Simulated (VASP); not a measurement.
Here is the system:

```xyz
6
Lattice="4.7925 0.0000 0.0000 0.0000 4.7925 0.0000 0.0000 0.0000 8.4995" Properties=species:S:1:pos:R:3 pbc="T T T"
Rb     0.0000     2.3962     2.9113
Rb     2.3962     0.0000     5.5881
Mn     0.0000     0.0000     0.0000
Mn     2.3962     2.3962     0.0000
Bi     0.0000     2.3962     6.9654
Bi     2.3962     0.0000     1.5341
```

These are PBEsol GGA, VASP's PBE PAW potentials (set 64) (plane waves; VASP) values and carry that method's errors. Numerical set-up: 400 eV cut-off, 7×7×4 Γ-centred mesh, tetrahedra with Blöchl corrections, potentials Rb_sv Mn_pv Bi_d.

The cores are frozen, which limits the accuracy of field gradients. The run has a spin-polarised start, with +4 μB on each Mn. Other spin orders were not tried in this run.

**Question.** Give the principal components of the electric field gradient (V/Å²) and the asymmetry η at each nucleus.

**Answer.** 
```
atom    Vxx    Vyy   Vzz     η
----  -----  -----  ----  ----
Rb1    -1.9   -1.9   3.9  0.00
Rb2    -1.9   -1.9   3.9  0.00
Mn3   -15.7  -15.7  31.4  0.00
Mn4   -15.7  -15.7  31.4  0.00
Bi5    -0.8   -0.8   1.5  0.00
Bi6    -0.8   -0.8   1.5  0.00
```

The structure comes from a computed database's RbMnBi entry (P4/nmm); how it stands against other phases isn't given here. It was relaxed first, which changed the volume by -7 %.
